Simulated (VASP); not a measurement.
```xyz
2
Lattice="0.0000 2.6024 2.6024 2.6024 0.0000 2.6024 2.6024 2.6024 0.0000" Properties=species:S:1:pos:R:3 pbc="T T T"
Sr     0.0000     0.0000     0.0000
O      2.6024     2.6024     2.6024
```

Method: PBE GGA, VASP's PBE PAW potentials (set 64) (plane waves; VASP). Settings: 600 eV cut-off, 8×8×8 Γ-centred mesh, Gaussian smearing of 0.050 eV, potentials Sr_sv O.

Stress in GPa, positive for a compressed cell; the cube axes lie along x, y and z, and the ions stay on their sites.

| strain | σxx | σyy | σzz |
|---|---|---|---|
| none | -0.06 | -0.06 | -0.06 |
| εxx = +0.5 %, εyy = +0.5 %, εzz = +0.5 % | -1.29 | -1.29 | -1.29 |
| εyy = -0.5 %, εzz = -0.5 % | 0.40 | 1.01 | 1.01 |
| εxx = +1.0 %, εyy = +1.0 %, εzz = +1.0 % | -2.42 | -2.42 | -2.42 |

Q: Fit C11 and C12 to these rows, and predict the stress for εxx = +4.0 %, εyy = +4.0 %, εzz = +4.0 %.

A: Least squares on Δσ_i = −C11 ε_i − C12 (ε_j + ε_k) over all components shown gives C11 = 161 GPa and C12 = 39 GPa, and so σxx, σyy, σzz = -9.65, -9.65, -9.65 GPa. The run gave -7.70, -7.70, -7.70 GPa; the difference holds the non-linear terms and numerical noise.

Left out are shears, moved atoms, failed runs and, from the fit, strains over 2.5 %.

The compound is SrO in the rock salt structure.
